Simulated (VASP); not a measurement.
A VASP calculation is set up with these files.

### KPOINTS
```
Automatic mesh
0
Gamma
11 11 6
0 0 0
```

**INCAR**
```
SYSTEM = Re
PREC = Accurate
ENCUT = 400
EDIFF = 1E-6
NELM = 40
ALGO = Normal
LREAL = .FALSE.
LASPH = .TRUE.
ISMEAR = 1
SIGMA = 0.1
GGA = PE
LMAXMIX = 6
LWAVE = .FALSE.
LCHARG = .FALSE.
ISIF = 2
```

File POSCAR:
```
Re
1
    1.3800000000    -2.3902300000     0.0000000000
    1.3800000000     2.3902300000     0.0000000000
    0.0000000000     0.0000000000     4.4600000000
Re
3
Direct
  0.3333330000   0.6666670000   0.2500000000
  0.6666670000   0.3333330000   0.7500000000
  0.7166670000   0.3833330000   0.8000000000
```

POTCAR, in this order: Re (PBE.64 set). Program: vasp_std.

### Question
Does this input run properly? What does VASP do?

### Answer
There is a fault: one atom is typed twice, on or next to the same site. VASP stops with an error: EDDAV: Call to ZHEGV failed. Returncode = 15 2 16 ----> I REFUSE TO CONTINUE WITH THIS SICK JOB ... BYE!!! <----

standard output:
```
 POSCAR found type information on POSCAR Re
 POSCAR found :  1 types and       3 ions
 Reading from existing POTCAR
 Reading from existing POTCAR
 LDA part: xc-table for (Slater+PW92), standard interpolation

 -----------------------------------------------------------------------------
|                                                                             |
|           W    W    AA    RRRRR   N    N  II  N    N   GGGG   !!!           |
|           W    W   A  A   R    R  NN   N  II  NN   N  G    G  !!!           |
|           W    W  A    A  R    R  N N  N  II  N N  N  G       !!!           |
|           W WW W  AAAAAA  RRRRR   N  N N  II  N  N N  G  GGG   !            |
|           WW  WW  A    A  R   R   N   NN  II  N   NN  G    G                |
|           W    W  A    A  R    R  N    N  II  N    N   GGGG   !!!           |
|                                                                             |
|     The distance between some ions is very small. Please check the          |
|     nearest-neighbor list in the OUTCAR file.                               |
|     I HOPE YOU KNOW WHAT YOU ARE DOING!                                     |
|                                                                             |
 -----------------------------------------------------------------------------

 POSCAR, INCAR and KPOINTS ok, starting setup
 WAVECAR not read
 entering main loop
       N       E                     dE             d eps       ncg     rms          rms(c)

 -----------------------------------------------------------------------------
|                                                                             |
|     EEEEEEE  RRRRRR   RRRRRR   OOOOOOO  RRRRRR      ###     ###     ###     |
|     E        R     R  R     R  O     O  R     R     ###     ###     ###     |
|     E        R     R  R     R  O     O  R     R     ###     ###     ###     |
|     EEEEE    RRRRRR   RRRRRR   O     O  RRRRRR       #       #       #      |
|     E        R   R    R   R    O     O  R   R                               |
|     E        R    R   R    R   O     O  R    R      ###     ###     ###     |
|     EEEEEEE  R     R  R     R  OOOOOOO  R     R     ###     ###     ###     |
|                                                                             |
|     EDDAV: Call to ZHEGV failed. Returncode = 15 2 16                       |
|                                                                             |
|       ---->  I REFUSE TO CONTINUE WITH THIS SICK JOB ... BYE!!! <----       |
|                                                                             |
 -----------------------------------------------------------------------------
```

To mend it, correct POSCAR.
File POSCAR:
```
Re
1
    1.3800000000    -2.3902300000     0.0000000000
    1.3800000000     2.3902300000     0.0000000000
    0.0000000000     0.0000000000     4.4600000000
Re
2
Direct
  0.3333330000   0.6666670000   0.2500000000
  0.6666670000   0.3333330000   0.7500000000
```
The mended run (PBE GGA, plane waves, VASP's PBE PAW potentials (set 64)) converges, and its OSZICAR ends with
```
   1 F= -.24836738E+02 E0= -.24837223E+02  d E =0.145619E-02
```

The compound is Re in the hcp structure. The cell was not relaxed at this level, atoms are displaced from their ideal sites.
